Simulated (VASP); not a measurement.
These are PBE GGA with D3 dispersion (Becke-Johnson damping), VASP's PBE PAW potentials (set 64) (plane waves; VASP) values and carry that method's errors.

VASP input:

File KPOINTS:
```
Automatic mesh
0
Gamma
4 4 1
0 0 0
```

INCAR:
```
ALGO = Normal
DIPOL = 0.5 0.5 0.5
EDIFF = 1E-5
EDIFFG = -0.03
ENCUT = 350
GGA = PE
IBRION = 2
IDIPOL = 3
ISIF = 2
ISMEAR = 1
IVDW = 12
LASPH = .True.
LCHARG = .False.
LDIPOL = .True.
LMAXMIX = 4
LREAL = Auto
LWAVE = .True.
NELM = 100
NELMIN = 4
NSW = 120
PREC = Normal
SIGMA = 0.1
SYMPREC = 1E-4
SYSTEM = MoTe2 on Cu
```

POSCAR:
```
MoTe2 on Cu
1
    7.0400000000     0.0000000000     0.0000000000
   -3.5200000000     6.0968190000     0.0000000000
    0.0000000000     0.0000000000    27.7543830000
Cu Te Mo
28 8 4
Direct
  1.0000000000   0.0000000000   0.2821748941
  0.1922201854   0.2390234657   0.3521659340
  0.2408700779   0.0463695684   0.4224388106
  1.0000000000   0.0000000000   0.4908882383
  0.1436064528   0.4305253308   0.2824158747
  0.3333330000   0.6666670000   0.3543267000
  0.3840458834   0.4697844450   0.4239339257
  0.1481351758   0.4316386793   0.4929438208
  0.2869188780   0.8563935472   0.2824158747
  0.4793906912   0.0992123240   0.3526055306
  0.5302155550   0.9142614384   0.4239339257
  0.2835035035   0.8518648242   0.4929438208
  0.4295012972   0.2862643645   0.2815765405
  0.6198216328   0.5206093088   0.3526055306
  0.6666670000   0.3333330000   0.4261226518
  0.4208388839   0.2706697261   0.4962616390
  0.5694746692   0.7130811220   0.2824158747
  0.7609765343   0.9531967197   0.3521659340
  0.8054994904   0.7591299221   0.4224388106
  0.5683613207   0.7164964965   0.4929438208
  0.7137356355   0.1432369327   0.2815765405
  0.9007876760   0.3801783672   0.3526055306
  0.9536304316   0.1945005096   0.4224388106
  0.7293302739   0.1501691578   0.4962616390
  0.8567630673   0.5704987028   0.2815765405
  0.0468032803   0.8077798146   0.3521659340
  0.0857385616   0.6159541166   0.4239339257
  0.8498308422   0.5791611161   0.4962616390
  0.3333330000   0.6666670000   0.7187147822
  0.3333330000   0.6666670000   0.5864612533
  0.3333431613   0.1684396796   0.7178955613
  0.3350006278   0.1685010121   0.5870136908
  0.8350955182   0.6666568387   0.7178955613
  0.8334993844   0.6649993722   0.5870136908
  0.8315603204   0.1649044818   0.7178955613
  0.8314989879   0.1665006156   0.5870136908
  0.5006506683   0.5018364422   0.6533459971
  0.4981635578   0.9988142261   0.6533459971
  0.0011857739   0.4993493317   0.6533459971
  1.0000000000   0.0000000000   0.6525665043
```

POTCAR, in this order: Cu Te Mo (PBE.64 set). Program: vasp_std.

Output of the run:

File OSZICAR:
```
...
DAV:   9    -0.170257627207E+03   -0.12398E-05   -0.36877E-05  1304   0.460E-02
  14 F= -.18936008E+03 E0= -.18935619E+03  d E =-.513151E-02
       N       E                     dE             d eps       ncg     rms          rms(c)
DAV:   1    -0.170221082764E+03    0.36543E-01   -0.80249E+00  1824   0.599E+00    0.565E-01
DAV:   2    -0.170235783382E+03   -0.14701E-01   -0.15511E-01  2724   0.176E+00    0.342E-01
DAV:   3    -0.170235805747E+03   -0.22365E-04   -0.96920E-03  2236   0.172E+00    0.260E-01
DAV:   4    -0.170235826178E+03   -0.20431E-04   -0.43316E-03  2276   0.156E+00    0.197E-01
DAV:   5    -0.170235612404E+03    0.21377E-03   -0.38616E-03  3112   0.117E+00    0.191E-01
DAV:   6    -0.170235089739E+03    0.52267E-03   -0.19534E-03  2904   0.349E-01    0.798E-02
DAV:   7    -0.170235018313E+03    0.71426E-04   -0.64602E-04  3272   0.455E-01    0.474E-02
DAV:   8    -0.170235019744E+03   -0.14309E-05   -0.34439E-04  2376   0.186E-01    0.206E-02
DAV:   9    -0.170235017702E+03    0.20417E-05   -0.40500E-05  1440   0.702E-02
  15 F= -.18936374E+03 E0= -.18935967E+03  d E =-.879145E-02
       N       E                     dE             d eps       ncg     rms          rms(c)
DAV:   1    -0.170220159160E+03    0.14861E-01   -0.32476E+00  1824   0.376E+00    0.373E-01
DAV:   2    -0.170226419473E+03   -0.62603E-02   -0.66487E-02  2736   0.125E+00    0.219E-01
DAV:   3    -0.170226596348E+03   -0.17688E-03   -0.69576E-03  2180   0.132E+00    0.161E-01
DAV:   4    -0.170226560600E+03    0.35748E-04   -0.30460E-03  2204   0.883E-01    0.141E-01
DAV:   5    -0.170226464303E+03    0.96297E-04   -0.27155E-03  2372   0.105E+00    0.105E-01
DAV:   6    -0.170226191895E+03    0.27241E-03   -0.12246E-03  3456   0.833E-01    0.413E-02
DAV:   7    -0.170226155810E+03    0.36084E-04   -0.46209E-04  3264   0.421E-01    0.305E-02
DAV:   8    -0.170226155812E+03   -0.10623E-08   -0.16727E-04  2184   0.135E-01    0.196E-02
DAV:   9    -0.170226150419E+03    0.53926E-05   -0.23859E-05  1096   0.687E-02
  16 F= -.18936820E+03 E0= -.18936387E+03  d E =-.445248E-02
       N       E                     dE             d eps       ncg     rms          rms(c)
DAV:   1    -0.170224526297E+03    0.16295E-02   -0.46150E-02  1836   0.452E-01    0.484E-02
DAV:   2    -0.170224629324E+03   -0.10303E-03   -0.10353E-03  2744   0.169E-01    0.324E-02
DAV:   3    -0.170224649743E+03   -0.20419E-04   -0.21182E-04  2224   0.185E-01    0.303E-02
DAV:   4    -0.170224633884E+03    0.15859E-04   -0.14550E-04  1412   0.214E-01    0.213E-02
DAV:   5    -0.170224621836E+03    0.12048E-04   -0.38569E-05  1128   0.165E-01    0.107E-02
DAV:   6    -0.170224621641E+03    0.19493E-06   -0.11569E-05  1064   0.791E-02
  17 F= -.18936826E+03 E0= -.18936390E+03  d E =-.451451E-02
       N       E                     dE             d eps       ncg     rms          rms(c)
DAV:   1    -0.170216679978E+03    0.79419E-02   -0.93887E-01  1856   0.207E+00    0.149E-01
DAV:   2    -0.170218485844E+03   -0.18059E-02   -0.17460E-02  2824   0.726E-01    0.110E-01
DAV:   3    -0.170219259803E+03   -0.77396E-03   -0.48284E-03  2320   0.138E+00    0.154E-01
DAV:   4    -0.170218423961E+03    0.83584E-03   -0.25405E-03  2248   0.993E-01    0.566E-02
DAV:   5    -0.170218395933E+03    0.28027E-04   -0.42284E-04  2320   0.202E-01    0.482E-02
DAV:   6    -0.170218397060E+03   -0.11261E-05   -0.22447E-04  2144   0.161E-01    0.325E-02
DAV:   7    -0.170218394180E+03    0.28793E-05   -0.86042E-05  2096   0.128E-01
  18 F= -.18936953E+03 E0= -.18936500E+03  d E =-.127586E-02
       N       E                     dE             d eps       ncg     rms          rms(c)
DAV:   1    -0.170216025348E+03    0.23717E-02   -0.88794E-02  1872   0.651E-01    0.456E-02
DAV:   2    -0.170216206609E+03   -0.18126E-03   -0.18407E-03  2760   0.165E-01    0.248E-02
DAV:   3    -0.170216208832E+03   -0.22233E-05   -0.86160E-05  1976   0.968E-02    0.218E-02
DAV:   4    -0.170216207963E+03    0.86966E-06   -0.28320E-05  1056   0.568E-02
  19 F= -.18936966E+03 E0= -.18936504E+03  d E =-.140071E-02
       N       E                     dE             d eps       ncg     rms          rms(c)
DAV:   1    -0.170208846949E+03    0.73619E-02   -0.10294E+00  1836   0.220E+00    0.145E-01
DAV:   2    -0.170210605260E+03   -0.17583E-02   -0.17942E-02  2784   0.648E-01    0.100E-01
DAV:   3    -0.170210702669E+03   -0.97410E-04   -0.18965E-03  2156   0.846E-01    0.899E-02
DAV:   4    -0.170210662932E+03    0.39737E-04   -0.83554E-04  2188   0.709E-01    0.674E-02
DAV:   5    -0.170210642716E+03    0.20216E-04   -0.71793E-04  2704   0.384E-01    0.573E-02
DAV:   6    -0.170210557605E+03    0.85110E-04   -0.37853E-04  2808   0.186E-01    0.272E-02
DAV:   7    -0.170210561586E+03   -0.39804E-05   -0.68460E-05  2124   0.113E-01
  20 F= -.18937054E+03 E0= -.18936574E+03  d E =-.877127E-03
       N       E                     dE             d eps       ncg     rms          rms(c)
DAV:   1    -0.170209243783E+03    0.13138E-02   -0.38330E-02  1848   0.459E-01    0.317E-02
DAV:   2    -0.170209330934E+03   -0.87151E-04   -0.80275E-04  2800   0.144E-01    0.322E-02
DAV:   3    -0.170209345332E+03   -0.14398E-04   -0.24010E-04  2684   0.236E-01    0.287E-02
DAV:   4    -0.170209327447E+03    0.17885E-04   -0.97881E-05  1144   0.204E-01    0.146E-02
DAV:   5    -0.170209322674E+03    0.47727E-05   -0.25233E-05  1104   0.118E-01
  21 F= -.18937056E+03 E0= -.18936574E+03  d E =-.899472E-03
       N       E                     dE             d eps       ncg     rms          rms(c)
DAV:   1    -0.170209856407E+03   -0.52896E-03   -0.70706E-03  1844   0.188E-01    0.159E-02
DAV:   2    -0.170209875337E+03   -0.18929E-04   -0.14623E-04  2752   0.874E-02    0.184E-02
DAV:   3    -0.170209875653E+03   -0.31686E-06   -0.55383E-05  1156   0.145E-01    0.137E-02
DAV:   4    -0.170209868218E+03    0.74355E-05   -0.22662E-05  1092   0.897E-02
  22 F= -.18937056E+03 E0= -.18936577E+03  d E =-.897896E-03
       N       E                     dE             d eps       ncg     rms          rms(c)
DAV:   1    -0.170209602119E+03    0.27353E-03   -0.16525E-03  1844   0.901E-02    0.983E-03
DAV:   2    -0.170209605151E+03   -0.30322E-05   -0.24649E-05  1104   0.254E-02    0.767E-03
DAV:   3    -0.170209607592E+03   -0.24411E-05   -0.19068E-05  1056   0.606E-02    0.988E-03
DAV:   4    -0.170209605234E+03    0.23581E-05   -0.19052E-05  1056   0.833E-02
  23 F= -.18937056E+03 E0= -.18936576E+03  d E =-.898068E-03
       N       E                     dE             d eps       ncg     rms          rms(c)
DAV:   1    -0.170205655458E+03    0.39521E-02   -0.45666E-01  1844   0.147E+00    0.114E-01
DAV:   2    -0.170206476219E+03   -0.82076E-03   -0.81047E-03  2784   0.419E-01    0.672E-02
DAV:   3    -0.170206857484E+03   -0.38126E-03   -0.19100E-03  2372   0.845E-01    0.103E-01
DAV:   4    -0.170206454391E+03    0.40309E-03   -0.11464E-03  2156   0.669E-01    0.397E-02
DAV:   5    -0.170206434571E+03    0.19820E-04   -0.13817E-04  2124   0.972E-02    0.311E-02
DAV:   6    -0.170206435819E+03   -0.12479E-05   -0.52991E-05  1776   0.106E-01
  24 F= -.18937080E+03 E0= -.18936587E+03  d E =-.242292E-03
       N       E                     dE             d eps       ncg     rms          rms(c)
DAV:   1    -0.170207093612E+03   -0.65904E-03   -0.17336E-02  2132   0.322E-01    0.277E-02
DAV:   2    -0.170207140065E+03   -0.46453E-04   -0.25455E-04  2516   0.255E-01    0.279E-02
DAV:   3    -0.170207137708E+03    0.23563E-05   -0.24319E-04  2324   0.312E-01    0.234E-02
DAV:   4    -0.170207117063E+03    0.20646E-04   -0.78353E-05  1168   0.151E-01    0.138E-02
DAV:   5    -0.170207114522E+03    0.25402E-05   -0.20141E-05  1112   0.486E-02
  25 F= -.18937081E+03 E0= -.18936593E+03  d E =-.255321E-03
```

File OUTCAR:
```
------------------------ aborting loop because EDIFF is reached ----------------------------------------
 Edisp (eV)  -19.16370
  FORCE on cell =-STRESS in cart. coord.  units (eV):
  Direction    XX          YY          ZZ          XY          YZ          ZX
  --------------------------------------------------------------------------------------
  Total     -30.51142   -30.51142    -0.29915    -0.00005    -0.00000    -0.00000
  in kB     -41.03605   -41.03605    -0.40234    -0.00007    -0.00000    -0.00000
  external pressure =      -27.49 kB  Pullay stress =        0.00 kB
  volume of cell :     1191.26
      direct lattice vectors                 reciprocal lattice vectors
     7.040000000  0.000000000  0.000000000     0.142045455  0.082009979  0.000000000
    -3.520000000  6.096819000  0.000000000     0.000000000  0.164019959  0.000000000
     0.000000000  0.000000000 27.754383000     0.000000000  0.000000000  0.036030345
 POSITION                                       TOTAL-FORCE (eV/Angst)
 -----------------------------------------------------------------------------------
      0.00000      0.00000      7.84712         0.000000     -0.000000     -0.000984
      0.52254      1.45357      9.81288        -0.001120     -0.000164     -0.002090
      1.50832      0.25519     11.78574         0.003580      0.000150     -0.001300
      0.00000      0.00000     13.76871         0.000000     -0.000000     -0.012209
     -0.49814      2.61889      7.84813        -0.003239      0.004997      0.001194
     -0.00000      4.06455      9.83672         0.000000     -0.000000      0.003887
      1.03068      2.90194     11.80684         0.005331     -0.004971      0.002187
     -0.47451      2.61949     13.78603        -0.000500     -0.000228     -0.009499
     -1.00291      5.21877      7.84813         0.005947      0.000306      0.001194
      3.01021      0.58388      9.80852         0.001583      0.007080     -0.000787
      0.49151      5.53845     11.80684         0.001640      0.007103      0.002187
     -1.01420      5.19801     13.78603         0.000052      0.000547     -0.009499
      2.01378      1.74620      7.83184        -0.001030     -0.000384      0.002962
      2.52055      3.19796      9.80852         0.005340     -0.004911     -0.000787
      3.52000      2.03227     11.79402        -0.000000     -0.000000      0.008253
      2.02038      1.69987     13.76155         0.003066     -0.008106      0.001397
      1.50104      4.35598      7.84813        -0.002708     -0.005304      0.001194
      1.99990      5.82257      9.81288         0.000702     -0.000887     -0.002090
      2.98684      4.66298     11.78574        -0.001660     -0.003176     -0.001300
      1.48871      4.37613     13.78603         0.000448     -0.000319     -0.009499
      4.52086      0.87088      7.83184         0.000847     -0.000700      0.002962
      5.02924      2.31498      9.80852        -0.006923     -0.002169     -0.000787
      6.06484      1.17865     11.78574        -0.001920      0.003025     -0.001300
      4.55768      0.89977     13.76155         0.005488      0.006708      0.001397
      4.02536      3.47974      7.83184         0.000182      0.001084      0.002962
     -2.52244      4.91750      9.81288         0.000417      0.001052     -0.002090
     -1.52219      3.75325     11.80684        -0.006971     -0.002131      0.002187
      3.98194      3.49718     13.76155        -0.008553      0.001398      0.001397
     -0.00000      4.06455     19.85301         0.000000     -0.000000      0.017623
     -0.00000      4.06455     16.17945         0.000000     -0.000000     -0.015556
      1.75939      1.01651     19.83438         0.002322      0.001969      0.012240
      1.76931      1.02003     16.24259        -0.000768      0.002074     -0.003225
      3.52062      4.06488     19.83438         0.000544     -0.002996      0.012240
      3.51871      4.05454     16.24259         0.002180     -0.000372     -0.003225
      5.27997      1.01543     19.83438        -0.002867      0.001026      0.012240
      5.27197      1.02226     16.24259        -0.001412     -0.001702     -0.003225
      1.74599      3.05588     18.03940         0.001485     -0.001344      0.005029
      0.00054      6.08095     18.03940         0.000421      0.001958      0.005029
     -1.74652      3.05681     18.03940        -0.001906     -0.000614      0.005029
      0.00000      0.00000     18.02781         0.000000     -0.000000     -0.025334
 -----------------------------------------------------------------------------------
    total drift:                                0.007975     -0.004501      0.052777
  FREE ENERGIE OF THE ION-ELECTRON SYSTEM (eV)
  ---------------------------------------------------
  free  energy   TOTEN  =      -189.3708125295 eV

  energy  without entropy=     -189.3561519903  energy(sigma->0) =     -189.36592568

 reached required accuracy - stopping structural energy minimisation
```
(Selected blocks of OUTCAR.)

**CONTCAR**
```
MoTe2 on Cu
   1.00000000000000
     7.0400000000000000    0.0000000000000000    0.0000000000000000
    -3.5200000000000000    6.0968190000000000    0.0000000000000000
     0.0000000000000000    0.0000000000000000   27.7543830000000007
  Cu              Te              Mo
    28     8     4
Direct
     0.0000000000000000    0.0000000000000000    0.2827345610243831
     0.1934317899008136    0.2384140655310267    0.3535613097210571
     0.2351778257293460    0.0418562332104575    0.4246442757020121
     0.0000000000000000    0.0000000000000000    0.4960912362335161
     0.1440169309678754    0.4295498739991426    0.2827707905895920
     0.3333330000000032    0.6666669999999968    0.3544205928148605
     0.3843914515168653    0.4759759196253670    0.4254045518322288
     0.1474222784226047    0.4296491805609265    0.4967155506866849
     0.2855329430312671    0.8559830690321246    0.2827707905895920
     0.4754709186212313    0.0957678268902024    0.3534044191962890
     0.5240240803746327    0.9084155318914980    0.4254045518322288
     0.2822269021383218    0.8525777215773952    0.4967155506866849
     0.4292530902508901    0.2864108710768695    0.2821837791199739
     0.6202969082689714    0.5245290813787690    0.3534044191962890
     0.6666669999999968    0.3333330000000032    0.4249427454281972
     0.4263927971736191    0.2788125969082431    0.4958333248947299
     0.5704501260008575    0.7144670569687328    0.2827707905895920
     0.7615859344689730    0.9550177243697940    0.3535613097210571
     0.8066784073811094    0.7648221742706536    0.4246442757020121
     0.5703508194390735    0.7177730978616782    0.4967155506866849
     0.7135891289231304    0.1428422191740205    0.2821837791199739
     0.9042321731097976    0.3797030917310288    0.3534044191962890
     0.9581437667895426    0.1933215926188903    0.4246442757020121
     0.7211874030917572    0.1475802002653832    0.4958333248947299
     0.8571577808259793    0.5707469097491101    0.2821837791199739
     0.0449822756302060    0.8065682100991864    0.3535613097210571
     0.0915844681085018    0.6156085484831345    0.4254045518322288
     0.8524197997346168    0.5736072028263807    0.4958333248947299
     0.3333330000000032    0.6666669999999968    0.7153107203865354
     0.3333330000000032    0.6666669999999968    0.5829510783476007
     0.3332781953908958    0.1667285719160078    0.7146393995012029
     0.3349743867024869    0.1673045610797392    0.5852260638186091
     0.8334493764251126    0.6667218046091040    0.7146393995012029
     0.8323291744772495    0.6650256132975128    0.5852260638186091
     0.8332714280839921    0.1665506235748873    0.7146393995012029
     0.8326954389202607    0.1676708255227506    0.5852260638186091
     0.4986220338544216    0.5012253800516360    0.6499658255081705
     0.4987746199483643    0.9973966538027930    0.6499658255081705
     0.0026033461972071    0.5013779661455783    0.6499658255081705
     0.0000000000000000    0.0000000000000000    0.6495481933532221
```

The cell is a stack of two materials on one in-plane lattice. The copper slab is stretched in plane to fit MoTe2, and only the atoms were relaxed, with the cell held fixed. The energy, the copper layer spacings and the in-plane stress are therefore those of strained copper, not of a relaxed copper surface.
